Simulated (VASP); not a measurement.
A convergence study with VASP on CaO (rock salt): one setting is varied, all else stays as given below, so the limit is that of these other settings. The cell's lengths are 1 % over those of the tabulated start and one atom is moved, so it is off equilibrium.

```xyz
2
Lattice="0.0000 2.4291 2.4291 2.4291 0.0000 2.4291 2.4291 2.4291 0.0000" Properties=species:S:1:pos:R:3 pbc="T T T"
Ca     0.0000     0.0000     0.0000
O      2.4896     2.4291     2.4291
```

Calculation: PBE GGA, VASP's PBE PAW potentials (set 64) (plane waves; VASP). The tightest run used: 1000 eV cut-off, 11×11×11 Γ-centred mesh, Gaussian smearing of 0.050 eV, potentials Ca_sv O.

Gaps are read on the run's mesh, which can miss a band edge.

```
setting      E (eV/atom)  pressure (GPa)  gap on the mesh (eV)  plane waves
-----------  -----------  --------------  --------------------  -----------
ENCUT = 250      -6.5903          -56.44                 3.821          271
ENCUT = 300      -6.4747          -26.95                 3.758          346
ENCUT = 350      -6.4288          -11.41                 3.704          440
ENCUT = 400      -6.4101           -4.42                 3.706          534
ENCUT = 450      -6.4017           -1.86                 3.694          632
```

### Question
These are the cheaper rows. Estimate the results at ENCUT = 1000, and how far the last row shown lies from them.

### Answer

```tsv
quantity	tightest run	last row shown is off by
E (eV/atom)	-6.4029	0.0012
pressure (GPa)	-0.92	-0.94
gap on the mesh (eV)	3.695	-0.001
```

Left out are rungs that failed or repeat a setting and relaxations that didn't move; long series are thinned to 24 rows.

The compound is CaO in the rock salt structure. The cell was not relaxed at this level, it is distorted from the ideal structure.
